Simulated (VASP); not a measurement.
All values below come from LDA (Ceperley-Alder, Perdew-Zunger), VASP's LDA PAW potentials (set 64) (plane waves; VASP 6.6.1). Each cell was relaxed at this level, without spin-orbit coupling.

### Question
Which of these comes out without a gap?
A) NaCl, Fm-3m (225)
B) ZnF2, P4_2/mnm (136)
C) PtS2, P-3m1 (164)
D) MgS, Fm-3m (225)

### Answer
C, PtS2, P-3m1 (164). The others have gaps of 5.10 eV (NaCl, Fm-3m (225)), 3.39 eV (ZnF2, P4_2/mnm (136)), 2.66 eV (MgS, Fm-3m (225)).
